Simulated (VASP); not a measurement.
OSZICAR of a VASP run on In2O3 (space group Ia-3):

File OSZICAR:
```
       N       E                     dE             d eps       ncg     rms          rms(c)
DAV:   1     0.558796418272E+04    0.55880E+04   -0.12566E+05  1688   0.200E+03
DAV:   2     0.120832651130E+04   -0.43796E+04   -0.42138E+04  1688   0.615E+02
DAV:   3    -0.827802823388E+02   -0.12911E+04   -0.12039E+04  1812   0.299E+02
DAV:   4    -0.258894426306E+03   -0.17611E+03   -0.17290E+03  2248   0.114E+02
DAV:   5    -0.263592759238E+03   -0.46983E+01   -0.46694E+01  2208   0.221E+01    0.431E+01
DAV:   6    -0.223208816462E+03    0.40384E+02   -0.16736E+02  2512   0.604E+01    0.366E+01
DAV:   7    -0.223743173061E+03   -0.53436E+00   -0.14879E+01  2016   0.110E+01    0.918E+00
DAV:   8    -0.223481218667E+03    0.26195E+00   -0.11756E+00  2552   0.351E+00    0.537E+00
DAV:   9    -0.223404324983E+03    0.76894E-01   -0.31218E-01  2384   0.294E+00    0.855E-01
DAV:  10    -0.223403358271E+03    0.96671E-03   -0.73922E-02  2288   0.149E+00    0.253E-01
DAV:  11    -0.223407681532E+03   -0.43233E-02   -0.10583E-02  2128   0.328E-01    0.202E-01
DAV:  12    -0.223408316771E+03   -0.63524E-03   -0.13071E-03  1832   0.157E-01    0.570E-02
DAV:  13    -0.223408293386E+03    0.23385E-04   -0.27435E-04  1304   0.897E-02
   1 F= -.22340829E+03 E0= -.22344954E+03  d E =0.123753E+00
```

### Question
Which electronic solver shows in the log?

### Answer
It is blocked Davidson (ALGO = Normal, or the opening steps of other solvers). The INCAR had ALGO = Normal.

### Question
Can the final energy be trusted as converged?

### Answer
Only as far as self-consistency goes: the calculation finished and met its thresholds. That doesn't test the cutoff, k-mesh or smearing. The Methfessel–Paxton smearing used here (ISMEAR = 1, SIGMA = 0.2 eV) is ill suited to a gapped oxide and leaves a spurious term of 0.12 eV per cell in F (the last column, d E). It stopped with EDIFF = 1E-04, NELM = 100 (PBE GGA, plane waves, VASP's PBE PAW potentials (set 64)).

The structure was generated: In2O3 was put into an ordered model structure, a phase also known from measurement. The cell was not relaxed at this level. The run is one of a series of settings (EDIFF = 1E-04 against the base run), some of them coarse on purpose.
